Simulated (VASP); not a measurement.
# A VASP study of BaY (PW91): structure first, properties next, part 6 of 8

What structure does BaY take at this level, and what are its properties? The cell is invented: other elements were put on sites of a known structure type. It may not be a known or stable phase.

VASP 6.6.1, plane waves and PAW; the level of theory is named at each step.

Still holding for the runs below: The k-mesh is coarse for a metal.

So far. Step 7 (Density of states (PW91)): The finer mesh and the other smearing move the Fermi level by +0.01 eV from the 5×5×5 run, a small shift, which tests the Fermi level alone. Of the states within 0.3 eV of the Fermi level, the largest shares in the PAW spheres are Y d 29 %, Ba d 11 % and Y p 7 %. The rest lies in smaller channels or between the spheres. Step 8 (Band structure (PW91 + SOC)): There is no gap at this level.

### 9. Zone-centre phonons (PW91)

This step: PW91; plane waves and PAW (Ba_sv, Y_sv); invented cell (VASP 6.6.1).

Zone-centre modes test whether the atoms sit at a minimum within this cell. IBRION = 8 takes the force constants from linear response, which needs tightly converged orbitals.

File INCAR:

```
SYSTEM = BaY
PREC = Accurate
ENCUT = 400
EDIFF = 1E-08
NELM = 100
ISMEAR = 1
SIGMA = 0.2
LREAL = .FALSE.
ALGO = Normal
GGA = 91
NBANDS = 27
LORBIT = 11
LWAVE = .FALSE.
LCHARG = .FALSE.
KPAR = 2
IBRION = 8
ISIF = 2
```

File POSCAR:

```
BaY
1.0
    5.4572138773      0.0000000000      0.0000000000
    0.0000000000      5.4572138773      0.0000000000
    0.0000000000      0.0000000000      5.7319970692
Ba Y
2 2
Direct
    0.5000000000      0.0000000000      0.4995906171
    0.0000000000      0.5000000000      0.5004093829
    0.0000000000      0.0000000000      0.0000000000
    0.5000000000      0.5000000000      0.0000000000
```

File KPOINTS:

```
Automatic mesh
0
Gamma
7 7 7
0 0 0
```

The projector-augmented-wave data sets are Ba_sv and Y_sv (PBE family, release 64).

Started as:

```
$ mpirun -np 2 vasp_std
```

What it wrote:

```text
[... set-up lines as in an earlier step ...]
 entering main loop
       N       E                     dE             d eps       ncg     rms          rms(c)
DAV:   1     0.246388159695E+03    0.24639E+03   -0.17085E+04  2184   0.114E+03
DAV:   2     0.414449127145E+00   -0.24597E+03   -0.24243E+03  3078   0.273E+02
DAV:   3    -0.164080746041E+02   -0.16823E+02   -0.16367E+02  3220   0.563E+01
DAV:   4    -0.173364732300E+02   -0.92840E+00   -0.92282E+00  3384   0.108E+01
DAV:   5    -0.173543247188E+02   -0.17851E-01   -0.17772E-01  2945   0.146E+00    0.208E+01
DAV:   6    -0.154379270758E+02    0.19164E+01   -0.84764E+00  2674   0.659E+00    0.154E+01
DAV:   7    -0.154293303491E+02    0.85967E-02   -0.11935E+00  3074   0.314E+00    0.766E+00
DAV:   8    -0.154439219579E+02   -0.14592E-01   -0.15534E-01  2908   0.169E+00    0.105E+00
DAV:   9    -0.154432664966E+02    0.65546E-03   -0.24077E-02  2914   0.485E-01    0.345E-01
DAV:  10    -0.154423597977E+02    0.90670E-03   -0.42495E-03  2705   0.262E-01    0.154E-01
DAV:  11    -0.154423709125E+02   -0.11115E-04   -0.71305E-04  2746   0.132E-01    0.643E-02
DAV:  12    -0.154423706391E+02    0.27347E-06   -0.74477E-05  3214   0.315E-02    0.226E-02
DAV:  13    -0.154423707625E+02   -0.12348E-06   -0.93978E-06  2821   0.131E-02    0.104E-02
DAV:  14    -0.154423700904E+02    0.67214E-06   -0.14659E-06  2648   0.705E-03    0.918E-04
DAV:  15    -0.154423698772E+02    0.21317E-06   -0.25440E-07  3268   0.182E-03    0.150E-03
DAV:  16    -0.154423699786E+02   -0.10140E-06   -0.42001E-08  2301   0.991E-04    0.347E-04
DAV:  17    -0.154423699976E+02   -0.18973E-07   -0.29091E-09  1557   0.329E-04    0.125E-04
DAV:  18    -0.154423699984E+02   -0.80945E-09   -0.89322E-10  1497   0.139E-04
   1 F= -.15442370E+02 E0= -.15442224E+02  d E =-.438197E-03
 Linear response reoptimize wavefunctions to high precision
DAV:   1    -0.154423699995E+02   -0.10964E-08   -0.46046E-10  1517   0.878E-05
DAV:   2    -0.154423699995E+02    0.13642E-11   -0.21703E-10  1409   0.531E-05
 Linear response DOF=           4
 Linear response progress:
  Degree of freedom:   1/  4
       N       E                     dE             d eps       ncg     rms          rms(c)
RMM:   1    -0.203753621588E+00   -0.20375E+00    0.33104E-01  8849   0.208E+00
RMM:   2    -0.211930788584E+00   -0.81772E-02   -0.40449E-02 10980   0.487E-01    0.111E-01
RMM:   3    -0.212369724987E+00   -0.43894E-03   -0.48135E-03 11684   0.169E-01    0.510E-02
RMM:   4    -0.212499647123E+00   -0.12992E-03   -0.71040E-04 12044   0.619E-02    0.246E-02
RMM:   5    -0.212642792794E+00   -0.14315E-03   -0.15443E-04 11878   0.291E-02    0.950E-03
RMM:   6    -0.212724455507E+00   -0.81663E-04   -0.52720E-05 12391   0.135E-02    0.210E-03
RMM:   7    -0.212755080157E+00   -0.30625E-04   -0.13711E-05 12475   0.651E-03    0.142E-03
RMM:   8    -0.212765052458E+00   -0.99723E-05   -0.44434E-06 12751   0.345E-03    0.342E-04
RMM:   9    -0.212767947245E+00   -0.28948E-05   -0.13832E-06 12906   0.183E-03    0.135E-04
RMM:  10    -0.212767594399E+00    0.35285E-06   -0.63554E-07 13281   0.999E-04    0.103E-04
RMM:  11    -0.212768281966E+00   -0.68757E-06   -0.84817E-08 12965   0.589E-04    0.632E-05
RMM:  12    -0.212768839205E+00   -0.55724E-06   -0.16991E-07 12808   0.396E-04    0.223E-05
RMM:  13    -0.212768727519E+00    0.11169E-06    0.30361E-08 13213   0.252E-04    0.285E-05
RMM:  14    -0.212768782328E+00   -0.54809E-07   -0.11981E-08 13206   0.181E-04    0.311E-05
RMM:  15    -0.212768621003E+00    0.16133E-06    0.27841E-09 12347   0.143E-04    0.596E-05
RMM:  16    -0.212768858384E+00   -0.23738E-06   -0.33809E-08 11820   0.128E-04    0.207E-05
RMM:  17    -0.212768893478E+00   -0.35094E-07    0.17890E-08 12793   0.102E-04    0.189E-05
RMM:  18    -0.212768890507E+00    0.29717E-08    0.51640E-09 11961   0.896E-05    0.210E-05
 first order change of Fermi-energy   0.69563E-04
 force on displaced ion       1 direction 1 :  -2.468   0.000   0.000
 Linear response progress:
  Degree of freedom:   2/  4
       N       E                     dE             d eps       ncg     rms          rms(c)
RMM:   1    -0.204781157699E+00   -0.20478E+00    0.33518E-01  3401   0.207E+00
RMM:   2    -0.213025176533E+00   -0.82440E-02   -0.40717E-02  4183   0.455E-01    0.115E-01
RMM:   3    -0.213285696692E+00   -0.26052E-03   -0.45826E-03  4187   0.163E-01    0.522E-02
RMM:   4    -0.213326065811E+00   -0.40369E-04   -0.73170E-04  4573   0.657E-02    0.215E-02
RMM:   5    -0.213418690358E+00   -0.92625E-04   -0.16829E-04  4615   0.290E-02    0.107E-02
RMM:   6    -0.213482646258E+00   -0.63956E-04   -0.53839E-05  4679   0.130E-02    0.282E-03
RMM:   7    -0.213520003519E+00   -0.37357E-04   -0.12813E-05  4705   0.636E-03    0.201E-03
RMM:   8    -0.213536208940E+00   -0.16205E-04   -0.66003E-06  4658   0.369E-03    0.286E-04
RMM:   9    -0.213536253267E+00   -0.44326E-07   -0.16577E-06  4944   0.177E-03    0.244E-04
RMM:  10    -0.213536338129E+00   -0.84863E-07   -0.12617E-06  5109   0.945E-04    0.111E-04
RMM:  11    -0.213537069006E+00   -0.73088E-06   -0.43007E-07  5111   0.536E-04    0.102E-04
RMM:  12    -0.213538139433E+00   -0.10704E-05   -0.45655E-07  4812   0.384E-04    0.421E-05
RMM:  13    -0.213538034429E+00    0.10500E-06   -0.14974E-07  4953   0.240E-04    0.111E-05
RMM:  14    -0.213538144936E+00   -0.11051E-06   -0.19652E-07  4974   0.174E-04    0.159E-05
RMM:  15    -0.213538102927E+00    0.42008E-07   -0.15038E-07  5034   0.133E-04    0.465E-06
RMM:  16    -0.213538139965E+00   -0.37037E-07   -0.13684E-07  4832   0.111E-04    0.626E-06
RMM:  17    -0.213538191013E+00   -0.51049E-07   -0.75239E-08  4744   0.984E-05    0.326E-06
RMM:  18    -0.213538162505E+00    0.28509E-07   -0.11503E-07  4628   0.904E-05    0.201E-06
RMM:  19    -0.213538166521E+00   -0.40166E-08   -0.74695E-08  4521   0.849E-05    0.980E-07
 first order change of Fermi-energy   0.12878E-02
 force on displaced ion       1 direction 3 :   0.000   0.000  -2.132
 Linear response progress:
  Degree of freedom:   3/  4
       N       E                     dE             d eps       ncg     rms          rms(c)
RMM:   1    -0.287134791927E+00   -0.28713E+00    0.44480E+00  6842   0.828E+00
RMM:   2    -0.280807092302E+00    0.63277E-02   -0.20167E-01  9562   0.150E+00    0.163E-01
RMM:   3    -0.283044025320E+00   -0.22369E-02   -0.15589E-02 10776   0.391E-01    0.897E-02
RMM:   4    -0.283554296145E+00   -0.51027E-03   -0.32825E-03 11619   0.158E-01    0.439E-02
RMM:   5    -0.283688044962E+00   -0.13375E-03   -0.55117E-04 12205   0.714E-02    0.863E-03
RMM:   6    -0.283625098714E+00    0.62946E-04   -0.15069E-04 12979   0.285E-02    0.755E-03
RMM:   7    -0.283574810343E+00    0.50288E-04   -0.70364E-05 12730   0.156E-02    0.257E-03
RMM:   8    -0.283529484414E+00    0.45326E-04   -0.31931E-05 13240   0.920E-03    0.713E-04
RMM:   9    -0.283527329498E+00    0.21549E-05   -0.29067E-05 13808   0.588E-03    0.687E-04
RMM:  10    -0.283524710167E+00    0.26193E-05   -0.40676E-05 13372   0.420E-03    0.537E-04
RMM:  11    -0.283528999636E+00   -0.42895E-05   -0.48968E-05 12204   0.334E-03    0.299E-04
RMM:  12    -0.283531831201E+00   -0.28316E-05   -0.38189E-05 13437   0.258E-03    0.330E-04
RMM:  13    -0.283532137551E+00   -0.30635E-06   -0.34276E-05 13475   0.207E-03    0.565E-04
RMM:  14    -0.283532655065E+00   -0.51751E-06   -0.28027E-05 12000   0.175E-03    0.437E-04
RMM:  15    -0.283532919067E+00   -0.26400E-06   -0.23412E-05 13270   0.145E-03    0.585E-04
RMM:  16    -0.283533148677E+00   -0.22961E-06   -0.19415E-05 13092   0.123E-03    0.693E-04
RMM:  17    -0.283533273578E+00   -0.12490E-06   -0.16283E-05 13369   0.107E-03    0.777E-04
RMM:  18    -0.283533639875E+00   -0.36630E-06   -0.13269E-05 11675   0.949E-04    0.753E-04
RMM:  19    -0.283533788653E+00   -0.14878E-06   -0.11367E-05 12667   0.827E-04    0.778E-04
 first order change of Fermi-energy  -0.69953E-04
 force on displaced ion       3 direction 1 :  -2.090   0.000   0.000
 Linear response progress:
  Degree of freedom:   4/  4
       N       E                     dE             d eps       ncg     rms          rms(c)
RMM:   1    -0.284044590740E+00   -0.28404E+00    0.47058E+00  4270   0.823E+00
RMM:   2    -0.281763856393E+00    0.22807E-02   -0.15353E-01  5907   0.128E+00    0.155E-01
RMM:   3    -0.284037876324E+00   -0.22740E-02   -0.11834E-02  6644   0.316E-01    0.821E-02
RMM:   4    -0.284548757521E+00   -0.51088E-03   -0.24311E-03  7089   0.135E-01    0.378E-02
RMM:   5    -0.284603798351E+00   -0.55041E-04   -0.41853E-04  7498   0.602E-02    0.124E-02
RMM:   6    -0.284511181591E+00    0.92617E-04   -0.13082E-04  7817   0.236E-02    0.544E-03
RMM:   7    -0.284441258247E+00    0.69923E-04   -0.49808E-05  7738   0.124E-02    0.212E-03
RMM:   8    -0.284401646365E+00    0.39612E-04   -0.20723E-05  8007   0.739E-03    0.622E-04
RMM:   9    -0.284401421831E+00    0.22453E-06   -0.24122E-05  8250   0.472E-03    0.522E-04
RMM:  10    -0.284399551752E+00    0.18701E-05   -0.15174E-05  8164   0.343E-03    0.350E-04
RMM:  11    -0.284402223582E+00   -0.26718E-05   -0.19499E-05  8060   0.262E-03    0.339E-04
RMM:  12    -0.284403448552E+00   -0.12250E-05   -0.86957E-06  8104   0.203E-03    0.197E-04
RMM:  13    -0.284404322628E+00   -0.87408E-06   -0.10966E-05  8181   0.165E-03    0.530E-05
RMM:  14    -0.284404616536E+00   -0.29391E-06   -0.78178E-06  7903   0.134E-03    0.189E-04
RMM:  15    -0.284404544055E+00    0.72480E-07   -0.83721E-06  7791   0.114E-03    0.439E-04
RMM:  16    -0.284404885549E+00   -0.34149E-06   -0.63319E-06  7598   0.957E-04    0.362E-04
RMM:  17    -0.284404996884E+00   -0.11133E-06   -0.63140E-06  8101   0.801E-04    0.431E-04
RMM:  18    -0.284405100900E+00   -0.10402E-06   -0.50761E-06  8241   0.685E-04    0.492E-04
RMM:  19    -0.284405371093E+00   -0.27019E-06   -0.45804E-06  7360   0.630E-04    0.404E-04
RMM:  20    -0.284405483857E+00   -0.11276E-06   -0.35079E-06  7804   0.531E-04    0.427E-04
 first order change of Fermi-energy  -0.24596E-03
 force on displaced ion       3 direction 3 :   0.000   0.000  -3.080
 Linear response finished
```

Run time: 26 min. Hardware: 2 MPI ranks of AMD EPYC 7R43, shared host; peak memory 1.4 GiB.

OUTCAR, selected parts (step 9):

```text
   k-points           NKPTS =     40   k-points in BZ     NKDIM =     40   number of bands    NBANDS=     27

   NELECT =      42.0000    total number of electrons

  Total        0.0199173      0.0199173      0.0152652      0.0000000      0.0000000     -0.0000000
  in kB        0.1869358      0.1869358      0.1432734      0.0000000      0.0000000     -0.0000000
  external PRESSURE =       0.1723817 kB  Pullay stress =       0.0000000 kB

 POSITION                                       TOTAL-FORCE (eV/Angst)
 -----------------------------------------------------------------------------------
      2.72861      0.00000      2.86365         0.000000      0.000000      0.003830
      0.00000      2.72861      2.86835         0.000000      0.000000     -0.003830
      0.00000      0.00000      0.00000         0.000000      0.000000      0.000000
      2.72861      2.72861      0.00000         0.000000     -0.000000      0.000000
 -----------------------------------------------------------------------------------
    total drift:                                0.000000      0.000000      0.000000

 Eigenvectors and eigenvalues of the dynamical matrix
 ----------------------------------------------------

   1 f  =    3.339250 THz    20.981125 2PiTHz  111.385381 cm-1    13.810021 meV
             X         Y         Z           dx          dy          dz
      2.728607  0.000000  2.863652     0.000000    0.000000   -0.443238
      0.000000  2.728607  2.868345    -0.000000   -0.000000   -0.443238
      0.000000  0.000000  0.000000    -0.000000    0.000000    0.550945
      2.728607  2.728607  0.000000     0.000000   -0.000000    0.550945

   2 f  =    3.188151 THz    20.031746 2PiTHz  106.345286 cm-1    13.185129 meV
             X         Y         Z           dx          dy          dz
      2.728607  0.000000  2.863652     0.000000    0.000000   -0.000000
      0.000000  2.728607  2.868345    -0.000000   -0.000000   -0.000000
      0.000000  0.000000  0.000000    -0.000000    0.000000    0.707107
      2.728607  2.728607  0.000000     0.000000   -0.000000   -0.707107

   3 f  =    2.989001 THz    18.780448 2PiTHz   99.702346 cm-1    12.361510 meV
             X         Y         Z           dx          dy          dz
      2.728607  0.000000  2.863652    -0.083391   -0.356193    0.000000
      0.000000  2.728607  2.868345     0.083391    0.356193   -0.000000
      0.000000  0.000000  0.000000     0.137939   -0.589191    0.000000
      2.728607  2.728607  0.000000    -0.137939    0.589191   -0.000000

   4 f  =    2.989001 THz    18.780448 2PiTHz   99.702346 cm-1    12.361510 meV
             X         Y         Z           dx          dy          dz
      2.728607  0.000000  2.863652    -0.356193    0.083391   -0.000000
      0.000000  2.728607  2.868345     0.356193   -0.083391   -0.000000
      0.000000  0.000000  0.000000     0.589191    0.137939    0.000000
      2.728607  2.728607  0.000000    -0.589191   -0.137939   -0.000000

   5 f  =    2.382569 THz    14.970121 2PiTHz   79.473938 cm-1     9.853508 meV
             X         Y         Z           dx          dy          dz
      2.728607  0.000000  2.863652     0.368463   -0.248597   -0.000000
      0.000000  2.728607  2.868345     0.368463   -0.248597    0.000000
      0.000000  0.000000  0.000000    -0.455884    0.307579    0.000000
      2.728607  2.728607  0.000000    -0.455884    0.307579   -0.000000

   6 f  =    2.382569 THz    14.970121 2PiTHz   79.473938 cm-1     9.853508 meV
             X         Y         Z           dx          dy          dz
      2.728607  0.000000  2.863652     0.248597    0.368463   -0.000000
      0.000000  2.728607  2.868345     0.248597    0.368463    0.000000
      0.000000  0.000000  0.000000    -0.307579   -0.455884    0.000000
      2.728607  2.728607  0.000000    -0.307579   -0.455884    0.000000

   7 f  =    2.380545 THz    14.957403 2PiTHz   79.406424 cm-1     9.845137 meV
             X         Y         Z           dx          dy          dz
      2.728607  0.000000  2.863652     0.009925   -0.605041   -0.000000
      0.000000  2.728607  2.868345    -0.009925    0.605041    0.000000
      0.000000  0.000000  0.000000     0.006000    0.365775   -0.000000
      2.728607  2.728607  0.000000    -0.006000   -0.365775    0.000000

   8 f  =    2.380545 THz    14.957403 2PiTHz   79.406424 cm-1     9.845137 meV
             X         Y         Z           dx          dy          dz
      2.728607  0.000000  2.863652    -0.605041   -0.009925   -0.000000
      0.000000  2.728607  2.868345     0.605041    0.009925    0.000000
      0.000000  0.000000  0.000000    -0.365775    0.006000   -0.000000
      2.728607  2.728607  0.000000     0.365775   -0.006000    0.000000

   9 f  =    1.790546 THz    11.250333 2PiTHz   59.726192 cm-1     7.405101 meV
             X         Y         Z           dx          dy          dz
      2.728607  0.000000  2.863652    -0.000000    0.000000   -0.707107
      0.000000  2.728607  2.868345    -0.000000   -0.000000    0.707107
      0.000000  0.000000  0.000000     0.000000   -0.000000   -0.000000
      2.728607  2.728607  0.000000    -0.000000    0.000000   -0.000000

  10 f/i=    0.000220 THz     0.001381 2PiTHz    0.007329 cm-1     0.000909 meV
             X         Y         Z           dx          dy          dz
      2.728607  0.000000  2.863652    -0.000000    0.000000   -0.550945
      0.000000  2.728607  2.868345    -0.000000    0.000000   -0.550945
      0.000000  0.000000  0.000000    -0.000000    0.000000   -0.443238
      2.728607  2.728607  0.000000    -0.000000    0.000000   -0.443238

  11 f/i=    0.005232 THz     0.032871 2PiTHz    0.174508 cm-1     0.021636 meV
             X         Y         Z           dx          dy          dz
      2.728607  0.000000  2.863652     0.075612    0.544718    0.000000
      0.000000  2.728607  2.868345     0.075612    0.544718    0.000000
      0.000000  0.000000  0.000000     0.061113    0.440262    0.000000
      2.728607  2.728607  0.000000     0.061113    0.440262    0.000000

  12 f/i=    0.005232 THz     0.032871 2PiTHz    0.174508 cm-1     0.021636 meV
             X         Y         Z           dx          dy          dz
      2.728607  0.000000  2.863652    -0.544718    0.075612    0.000000
      0.000000  2.728607  2.868345    -0.544718    0.075612    0.000000
      0.000000  0.000000  0.000000    -0.440262    0.061113    0.000000
      2.728607  2.728607  0.000000    -0.440262    0.061113    0.000000

 ELASTIC MODULI CONTR FROM IONIC RELAXATION (kBar)
 Direction    XX          YY          ZZ          XY          YZ          ZX
 --------------------------------------------------------------------------------
 XX          -0.0041      0.0037     -0.0006      0.0000      0.0000      0.0000
 YY           0.0037     -0.0041     -0.0006      0.0000     -0.0000      0.0000
 ZZ          -0.0006     -0.0006     -0.0015      0.0000     -0.0000      0.0000
 XY           0.0000      0.0000      0.0000      0.0000      0.0000      0.0000
 YZ           0.0000     -0.0000     -0.0000      0.0000     -0.0313     -0.0000
 ZX           0.0000      0.0000      0.0000      0.0000     -0.0000     -0.0321
 --------------------------------------------------------------------------------

[... 8 parts as in an earlier step ...]

[... 2 further parts left out ...]
```

Energies printed during the response cycles are not total energies of the cell.

Numbers from this step:

```
bands                     : 27
irreducible k-points      : 40
pressure of the cell      : 0.01724 GPa
largest force of the cell : 0.003830 eV/Å
Fermi energy              : 2.505 eV
```

The modes at Γ (shares of kinetic energy by element, %):

```csv
mode,frequency (cm⁻¹),Ba %,Y %
1,-0.2,60,40
2,-0.2,60,40
3,0.0,61,39
4,59.7,100,0
5,79.4,73,27
6,79.4,73,27
7,79.5,40,60
8,79.5,40,60
9,99.7,27,73
10,99.7,27,73
11,106.3,0,100
12,111.4,39,61
```

Displacements in mode 4 (59.7 cm⁻¹), the largest set to 1:
```
Ba1  0.00  0.00 -1.00
Ba2  0.00  0.00  1.00
Y3   0.00  0.00  0.00
Y4   0.00  0.00  0.00
```

Displacements in mode 6 (79.4 cm⁻¹), the largest set to 1:
```
Ba1  0.02 -1.00  0.00
Ba2 -0.02  1.00  0.00
Y3   0.01  0.75  0.00
Y4  -0.01 -0.75  0.00
```

The three acoustic modes lie within 0.2 cm⁻¹ of zero, and all others are real.

(Continued in part 7 of 8.)

[Lines on the potential files, build, host, timing and source positions are cut from VASP's logs without a mark.]

[Logs are printed without paths, hosts, clocks, repeated set-up lines and the standing remarks that a program may print on its own settings, such as how far it seeks lower states.]

[Hosts, paths, dates, database ids (printed as entryN), source tags and the programs' standing remarks are cut or masked in the printed files.]

[A measured line is paired with the nearest computed mode of its activity, which favours agreement.]

[In band tables of VASP the shares of atoms and orbitals are scaled to a sum of 1 inside the atoms' spheres.]
